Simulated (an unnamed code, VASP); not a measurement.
# MgO in two plane-wave programs

Wanted: the spread between two codes on one cell, functional and k mesh. The cell is taken from a series of runs on this material, whose earlier steps may have relaxed, scaled, displaced or heated it; both programs get it as it stands.

Main program and level: unnamed code; plane waves, with VASP 6.6.1 beside it; HSE06.

**1. Starting point**

Symmetry: Fm-3m, No. 225, cubic system. Conventional cell: a = 4.215 Å, b = 4.215 Å, c = 4.215 Å, α = 90.00°, β = 90.00°, γ = 90.00°. Nearest to Mg lie 6 O at 2.11 Å. Nearest to O lie 6 Mg at 2.11 Å. Farther neighbours and most contacts between anions are not listed.

As a file:

```xyz
4
Lattice="2.9805 0.0000 0.0000 0.0000 2.9805 0.0000 0.0000 0.0000 4.2151" Properties=species:S:1:pos:R:3 pbc="T T T"
Mg    0.0000    0.0000    0.0000
Mg    1.4903    1.4903    2.1076
O     0.0000    0.0000    2.1076
O     1.4903    1.4903    0.0000
```

**2. VASP: single point, HSE06**

With cell and atoms fixed, the geometry can't cause a difference; cores, projectors, grids and the points listed under the comparison can.

Lines of VASP's logs that name or quote its potential files are left out.

The run reads the wave functions of an earlier VASP run, which isn't shown here.

File INCAR:

```
SYSTEM = MgO
PREC = Accurate
ENCUT = 520
EDIFF = 1E-06
NELM = 100
ISMEAR = -1
SIGMA = 0.02
LREAL = .FALSE.
ALGO = Normal
LHFCALC = .TRUE.
AEXX = 0.25
GGA = PE
HFSCREEN = 0.208
LASPH = .TRUE.
NBANDS = 14
PRECFOCK = Fast
LORBIT = 11
LWAVE = .FALSE.
LCHARG = .FALSE.
KPAR = 8
ISIF = 2
```

File POSCAR:

```
MgO
1.0
    2.9805380000      0.0000000000      0.0000000000
    0.0000000000      2.9805380000      0.0000000000
    0.0000000000      0.0000000000      4.2151180000
Mg O
2 2
Direct
    0.0000000000      0.0000000000      0.0000000000
    0.5000000000      0.5000000000      0.5000000000
    0.0000000000      0.0000000000      0.5000000000
    0.5000000000      0.5000000000      0.0000000000
```

File KPOINTS:

```
Automatic mesh
0
Gamma
6 6 5
0 0 0
```

Potentials, in the order of the species: Mg and O (PBE family, release 64).

Command:

```
$ mpirun -np 8 vasp_std
```

Numbers of over 12 decimals in the logs are rounded to 6 here.

The log of the run:

```text
[banner, memory and clock lines left out]
running    8 mpi-ranks, on    1 nodes
 distrk:  each k-point on    1 cores,    8 groups
 distr:  one band on    1 cores,    1 groups

 POSCAR found type information on POSCAR MgO
 POSCAR found :  2 types and       4 ions
|                                                                             |
|           W    W    AA    RRRRR   N    N  II  N    N   GGGG   !!!           |
|           W    W   A  A   R    R  NN   N  II  NN   N  G    G  !!!           |
|           W    W  A    A  R    R  N N  N  II  N N  N  G       !!!           |
|           W WW W  AAAAAA  RRRRR   N  N N  II  N  N N  G  GGG   !            |
|           WW  WW  A    A  R   R   N   NN  II  N   NN  G    G                |
|           W    W  A    A  R    R  N    N  II  N    N   GGGG   !!!           |
|                                                                             |
|     For optimal performance we recommend to set                             |
|       NCORE = 2 up to number-of-cores-per-socket                            |
|     NCORE specifies how many cores store one orbital (NPAR=cpu/NCORE).      |
|     This setting can greatly improve the performance of VASP for DFT.       |
|     The default, NCORE=1 might be grossly inefficient on modern             |
|     multi-core architectures or massively parallel machines. Do your        |
|     Unfortunately you need to use the default for GW and RPA                |
|     calculations (for HF NCORE is supported but not extensively tested      |
|     yet).                                                                   |
|                                                                             |

 LDA part: xc-table for (Slater+PW92), standard interpolation
 found WAVECAR, reading the header
 POSCAR, INCAR and KPOINTS ok, starting setup
 FFT: planning ... GRIDC
 FFT: planning ... GRID_SOFT
 FFT: planning ... GRID
 reading WAVECAR
 the WAVECAR file was read successfully
 initial charge from wavefunction
 entering main loop
       N       E                     dE             d eps       ncg     rms          rms(c)
DAV:   1    -0.284157031713E+02   -0.28416E+02   -0.38506E-01   840   0.577E+00    0.422E-01
DAV:   2    -0.284193480706E+02   -0.36449E-02   -0.10030E-02   912   0.731E-01    0.275E-01
DAV:   3    -0.284182776249E+02    0.10704E-02   -0.63257E-04   966   0.209E-01    0.174E-01
DAV:   4    -0.284180100559E+02    0.26757E-03   -0.11701E-04   942   0.101E-01    0.110E-01
DAV:   5    -0.284179079824E+02    0.10207E-03   -0.29082E-05   936   0.655E-02    0.635E-02
DAV:   6    -0.284178742273E+02    0.33755E-04   -0.14412E-05   912   0.464E-02    0.357E-02
DAV:   7    -0.284178625850E+02    0.11642E-04   -0.39240E-06   930   0.241E-02    0.208E-02
DAV:   8    -0.284178591546E+02    0.34304E-05   -0.13934E-06   654   0.141E-02    0.125E-02
DAV:   9    -0.284178582889E+02    0.86564E-06   -0.64843E-07   510   0.102E-02
   1 F= -.28417858E+02 E0= -.28417858E+02  d E =-.224354E-10
```

Parts of OUTCAR (step 2):

```text
ion  position               nearest neighbor table
   1  0.000  0.000  0.000-   4 2.11   4 2.11   4 2.11   4 2.11   3 2.11   3 2.11   2 2.98   2 2.98
                             2 2.98   2 2.98   2 2.98   2 2.98   2 2.98   2 2.98
   2  0.500  0.500  0.500-   3 2.11   3 2.11   3 2.11   3 2.11   4 2.11   4 2.11   1 2.98   1 2.98
                             1 2.98   1 2.98   1 2.98   1 2.98   1 2.98   1 2.98
   3  0.000  0.000  0.500-   2 2.11   2 2.11   2 2.11   2 2.11   1 2.11   1 2.11
   4  0.500  0.500  0.000-   1 2.11   1 2.11   1 2.11   1 2.11   2 2.11   2 2.11

  LATTYP: Found a simple tetragonal cell.
 ALAT       =     2.9805380000
 C/A-ratio  =     1.4142138097

 Subroutine GETGRP returns: Found 16 space group operations
 (whereof 16 operations were pure point group operations)

The static configuration has the point symmetry D_4h.

 Found     30 irreducible k-points:

   k-points           NKPTS =     30   k-points in BZ     NKDIM =    180   number of bands    NBANDS=     14

   dimension x,y,z NGX =    24 NGY =   24 NGZ =   32
   dimension x,y,z NGXF=    48 NGYF=   48 NGZF=   64

   ENCUT  =  520.0 eV  38.22 Ry    6.18 a.u.   5.54  5.54  7.84*2*pi/ulx,y,z

   NELECT =      16.0000    total number of electrons

 k-points in reciprocal lattice and weights: Automatic mesh
   0.00000000  0.00000000  0.00000000       0.006
   0.16666667  0.00000000  0.00000000       0.022
   0.33333333  0.00000000  0.00000000       0.022
   0.50000000  0.00000000  0.00000000       0.011
   0.16666667  0.16666667  0.00000000       0.022
   0.33333333  0.16666667  0.00000000       0.044
   0.50000000  0.16666667  0.00000000       0.022
   0.33333333  0.33333333  0.00000000       0.022
   0.50000000  0.33333333  0.00000000       0.022
[...]
0.50000000  0.33333333  0.40000000       0.044
   0.50000000  0.50000000  0.40000000       0.011

  exchange ACFDT corr.  =         0.00000000  see jH, gK, PRB 81, 115126

 average (electrostatic) potential at core
       1 -30.8125       2 -30.8125       3 -63.4476       4 -63.4476

 E-fermi :   2.3317

 k-point     1 :       0.0000    0.0000    0.0000
  band No.  band energies     occupation
    ...
      4       0.4597      2.00000
      5       0.4597      2.00000
      6       1.9259      2.00000
      7       1.9259      2.00000
      8       1.9261      2.00000
      9       8.3398      0.00000
     10      12.7715      0.00000
     11      13.7449      0.00000
     12      17.2556      0.00000
     13      19.6616      0.00000
    ...

 k-point     2 :       0.1667    0.0000    0.0000
  band No.  band energies     occupation
    ...
      4      -0.3122      2.00000
      5       0.5617      2.00000
      6       0.8657      2.00000
      7       1.6786      2.00000
      8       1.8362      2.00000
      9       9.4326      0.00000
     10      13.4100      0.00000
     11      14.7185      0.00000
     12      16.9301      0.00000
     13      17.7352      0.00000
    ...

 k-point     3 :       0.3333    0.0000    0.0000
  band No.  band energies     occupation
    ...
      4      -1.3490      2.00000
      5      -0.8360      2.00000
      6       0.8404      2.00000
      7       0.9227      2.00000
      8       1.5818      2.00000
      9      11.4404      0.00000
     10      14.0991      0.00000
     11      16.0384      0.00000
     12      16.2022      0.00000
     13      16.4773      0.00000
    ...

  Total       -0.4473314     -0.4473314     -0.4491046      0.0000000     -0.0000000     -0.0000000
  in kB      -19.1399536    -19.1399536    -19.2158257      0.0000000     -0.0000000     -0.0000000
  external PRESSURE =     -19.1652443 kB  Pullay stress =       0.0000000 kB

  energy-cutoff  :      520.00
  volume of cell :       37.45
      direct lattice vectors                 reciprocal lattice vectors
     2.980538000  0.000000000  0.000000000     0.335509898  0.000000000  0.000000000
     0.000000000  2.980538000  0.000000000     0.000000000  0.335509898  0.000000000
     0.000000000  0.000000000  4.215118000     0.000000000  0.000000000  0.237241282

 POSITION                                       TOTAL-FORCE (eV/Angst)
 -----------------------------------------------------------------------------------
      0.00000      0.00000      0.00000        -0.000000     -0.000000      0.000000
      1.49027      1.49027      2.10756         0.000000      0.000000      0.000000
      0.00000      0.00000      2.10756         0.000000      0.000000      0.000000
      1.49027      1.49027      0.00000         0.000000      0.000000      0.000000
 -----------------------------------------------------------------------------------
    total drift:                                0.000104     -0.000980     -0.000024

  FREE ENERGIE OF THE ION-ELECTRON SYSTEM (eV)
  ---------------------------------------------------
  free  energy   TOTEN  =       -28.4178582889 eV

  energy  without entropy=      -28.4178582889  energy(sigma->0) =      -28.41785829

 total charge
# of ion       s       p       d       tot
------------------------------------------
    1        0.144   0.177   0.077   0.397
    2        0.144   0.177   0.077   0.397
    3        1.546   3.584   0.000   5.130
    4        1.546   3.584   0.000   5.130
--------------------------------------------------
tot          3.380   7.521   0.154  11.055

[... 3 further parts left out ...]
```

The run ends at a pressure of -1.92 GPa.

(Part 1 of 2 ends here.)

[Lines on the potential files, build, host, timing and source positions are cut from VASP's logs without a mark.]

[Logs are printed without paths, hosts, clocks, repeated set-up lines and the standing remarks that a program may print on its own settings, such as how far it seeks lower states.]

[Hosts, paths, dates, database ids (printed as entryN), source tags and the programs' standing remarks are cut or masked in the printed files.]

[VASP runs that did not converge can be left out without a line of their own.]
